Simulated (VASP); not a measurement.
Method: PBE GGA, VASP's PBE PAW potentials (set 64) (plane waves; VASP).

A VASP calculation is set up with these files.

KPOINTS:
```
Automatic mesh
0
Gamma
2 4 3
```

**POSCAR**
```
GeS
1
   10.5241680000     0.0000000000     0.0000000000
    0.0000000000     3.5173850000     0.0000000000
    0.0000000000     0.0000000000     4.4154800000
Ge S
4 4
Direct
  0.8722500000   0.2500000000   0.3668900000
  0.1277500000   0.7500000000   0.6331100000
  0.6277500000   0.7500000000   0.8668900000
  0.3722500000   0.2500000000   0.1331100000
  0.6548300000   0.2500000000   0.5147900000
  0.3451700000   0.7500000000   0.4852100000
  0.8451700000   0.7500000000   0.0147900000
  0.1548300000   0.2500000000   0.9852100000
```

INCAR:
```
# general
SYSTEM   =  GeS
PREC     =  Accurate
ENCUT    =  300
LREAL    =  F
LASPH    =  T

# electronic loop
EDIFF    =  1E-6
NELM     =  100
ALGO     =  Normal
LMAXMIX  =  4

# smearing
ISMEAR   =  -1
SIGMA    =  0.01

# functional
GGA      =  PE

# ions
ISIF     =  2

# output
LWAVE    =  F
LCHARG   =  F
```

POTCAR, in this order: Ge_d S (PBE.64 set). Program: vasp_std.

The run wrote:

OSZICAR:
```
       N       E                     dE             d eps       ncg     rms          rms(c)
DAV:   1     0.765387373510E+03    0.76539E+03   -0.27558E+04  1440   0.275E+03
DAV:   2     0.105574082451E+03   -0.65981E+03   -0.63447E+03  1160   0.778E+02
DAV:   3    -0.278392352981E+02   -0.13341E+03   -0.12887E+03  1336   0.193E+02
DAV:   4    -0.366731046736E+02   -0.88339E+01   -0.87464E+01  1376   0.574E+01
DAV:   5    -0.369406756645E+02   -0.26757E+00   -0.26717E+00  1384   0.974E+00    0.150E+01
DAV:   6    -0.362593543981E+02    0.68132E+00   -0.14320E+00  1640   0.600E+00    0.976E+00
DAV:   7    -0.362368297301E+02    0.22525E-01   -0.71342E-01  1456   0.312E+00    0.157E+00
DAV:   8    -0.362211788003E+02    0.15651E-01   -0.10167E-01  1576   0.204E+00    0.435E-01
DAV:   9    -0.362217681480E+02   -0.58935E-03   -0.11713E-02  1296   0.549E-01    0.174E-01
DAV:  10    -0.362218048364E+02   -0.36688E-04   -0.11954E-03  1616   0.195E-01    0.800E-02
DAV:  11    -0.362218595607E+02   -0.54724E-04   -0.15118E-04  1424   0.863E-02    0.239E-02
DAV:  12    -0.362218698153E+02   -0.10255E-04   -0.12647E-05  1136   0.177E-02    0.121E-02
DAV:  13    -0.362218719487E+02   -0.21334E-05   -0.78743E-06  1048   0.151E-02    0.659E-03
DAV:  14    -0.362218719417E+02    0.69303E-08   -0.14639E-06   864   0.843E-03
   1 F= -.36221872E+02 E0= -.36221872E+02  d E =-.599223E-13
```

OUTCAR:
```
------------------------ aborting loop because EDIFF is reached ----------------------------------------
  FORCE on cell =-STRESS in cart. coord.  units (eV):
  Direction    XX          YY          ZZ          XY          YZ          ZX
  --------------------------------------------------------------------------------------
  Total        5.6161352      7.4026940      5.2151049      0.0000000     -0.0000000      0.0000000
  in kB       55.0506606     72.5629244     51.1196686      0.0000000     -0.0000000      0.0000000
  external PRESSURE =      59.5777512 kB  Pullay stress =       0.0000000 kB
  volume of cell :      163.45
      direct lattice vectors                 reciprocal lattice vectors
    10.524168000  0.000000000  0.000000000     0.095019388  0.000000000  0.000000000
     0.000000000  3.517385000  0.000000000     0.000000000  0.284302116  0.000000000
     0.000000000  0.000000000  4.415480000     0.000000000  0.000000000  0.226475944
  FREE ENERGIE OF THE ION-ELECTRON SYSTEM (eV)
  ---------------------------------------------------
  free  energy   TOTEN  =       -36.2218719417 eV

  energy  without entropy=      -36.2218719417  energy(sigma->0) =      -36.22187194
```
(Selected blocks of OUTCAR.)

At this cut-off the stress carries a Pulay error, which pulls relaxed volumes low.

The structure comes from a computed database's GeS entry, a phase known from measurement. The cell was not relaxed at this level. The k-mesh is coarse (spacing up to 0.47 per Å, 2π included), so the numbers may not be converged in it.
